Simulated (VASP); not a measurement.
Here is a VASP 6.6.1 calculation.

The input INCAR:

```
PREC     = Accurate       # precision mode
ENCUT    = 600            # plane-wave cutoff, eV
EDIFF    = 1E-6           # SCF threshold, eV
ISMEAR   = 0              # smearing method
SIGMA    = 0.05           # smearing width, eV
LREAL    = False          # projectors in reciprocal space
LASPH    = True           # aspherical terms in the spheres
NELM     = 100            # most SCF steps
ALGO     = Normal         # electronic algorithm
ISIF     = 3              # what is computed and relaxed
LWAVE    = False          # write WAVECAR
LCHARG   = False          # write CHGCAR
GGA      = RP             # functional
IBRION   = 2              # ionic algorithm
NSW      = 40             # ionic steps
EDIFFG   = -0.005         # ionic threshold
```

The input KPOINTS:

```
regular mesh
0
Gamma
  9 9 7
```

File POSCAR:

```
ZrReF
1.0
    3.5301645500      0.0000000000      0.0000000000
   -1.7650822800      3.0572121800      0.0000000000
    0.0000000000      0.0000000000      3.8773875700
Zr Re F
1 1 1
Direct
    0.6666666700      0.3333333300      0.5000000000
    0.0000000000      0.0000000000      0.0000000000
    0.3333333300      0.6666666700      0.0000000000
```

Potentials or basis: VASP PAW PBE potentials, release 64 (Zr_sv, Re, F).

Command:

```console
$ cat potpaw_PBE.64/Zr_sv/POTCAR potpaw_PBE.64/Re/POTCAR potpaw_PBE.64/F/POTCAR > POTCAR
$ mpirun -np 1 vasp_std > vasp.out
```

Problem. Estimate the relaxed volume.

Solution. 15.82 Å³/atom.

Problem. Estimate the band gap on the k mesh.

Solution. None (metal or under the smearing width).

Step by step:
| step | energy change (eV) | largest force (eV/Å) | pressure (GPa) | volume (Å³) |
| --- | --- | --- | --- | --- |
| 1 | 0.0000 | 0.0000 | 40.69 | 41.85 |
| 2 | 0.1493 | 0.0000 | -20.94 | 67.07 |
| 3 | -1.0697 | 0.0000 | -2.67 | 52.13 |
| 4 | -1.0723 | 0.0000 | -1.60 | 51.69 |
| 5 | -1.0724 | 0.0000 | -1.10 | 51.48 |
| 6 | -1.2472 | 0.0000 | -1.45 | 51.24 |
| 7 | -1.9180 | 0.0000 | -2.69 | 49.80 |
| 8 | -2.0520 | 0.0000 | 19.59 | 43.30 |
| 9 | -2.2186 | 0.0000 | -0.76 | 48.39 |
| 10 | -2.5399 | 0.0000 | 6.32 | 45.76 |
| 11 | -2.4623 | 0.0000 | -8.10 | 49.96 |
| 12 | -2.5650 | 0.0000 | 0.72 | 47.26 |
| 13 | -2.5654 | 0.0000 | 1.20 | 47.13 |
| 14 | -2.5654 | 0.0000 | 1.31 | 47.09 |
| 15 | -2.5735 | 0.0000 | -0.04 | 47.49 |
| 16 | -2.5735 | 0.0000 | -0.06 | 47.50 |
| 17 | -2.5735 | 0.0000 | 0.03 | 47.46 |

Caveat: the PAW data sets were made with another functional, which shifts forces and pressure a little. The run has no spin-orbit coupling, so splittings on Re are missing.

Timing: the RPBE cell relaxation behind this (3 atoms in its input) took 7.8 min of wall time on one MPI rank of Intel Xeon 6975P-C (Granite Rapids). The host was shared with other jobs, which can slow a run.
